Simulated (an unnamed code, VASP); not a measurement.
Two plane-wave programs on K4Ru

```
K Ru
1.0
     5.67002    0.00000    0.00000
     0.00000    5.67002    0.00000
     0.00000    0.00000    5.67002
K Ru
4 1
Direct
  0.50000 0.00000 0.00000
  0.00000 0.50000 0.00000
  0.00000 0.00000 0.50000
  0.50000 0.50000 0.50000
  0.00000 0.00000 0.00000
```

Alike in both runs: task relaxation of cell and atoms; functional PBE; k mesh 4 × 4 × 4; occupations gaussian, width 0.1 eV; no spin polarisation.

|  | VASP | unnamed code |
| --- | --- | --- |
| version | VASP 6.6.1 | unnamed code |
| potentials or method | VASP PAW PBE potentials, release 64 (K_sv, Ru_pv) | scalar-relativistic, plane waves, PAW |
| plane-wave cutoff (eV) | 600 | 420 |
| valence electrons in the cell | 50 | 52 |

```csv
,VASP,unnamed code,unnamed code less VASP
"gap on the k mesh at the Fermi level, each at its own relaxed structure (eV)",none,none,-
relaxed volume (Å³/atom),50.36,49.12,-1.238
relaxed cell length with the largest relative difference (Å),6.315,6.262,-0.0522
energy change over the relaxation (meV/atom),-139,-135,+4.0
```

A gap of «none» marks a metal or a gap that the smearing closes. The two sets of potentials don't hold the same shells in valence.

Caveats: the volume moved by over 15 % (VASP).

How long it took:

- unnamed code: 35 s of wall time on 1 thread of an Arm Neoverse N1, started by `dft run input.yaml --threads 1 --pin off --max-ram 2048MiB --backend cpu --events-out ev --progress --plain --runs-dir out`.

Each time is that of a single run on a host shared with other jobs, which can slow it. The unnamed code's time covers its whole relaxation, of 5 steps. The unnamed code was a development build.
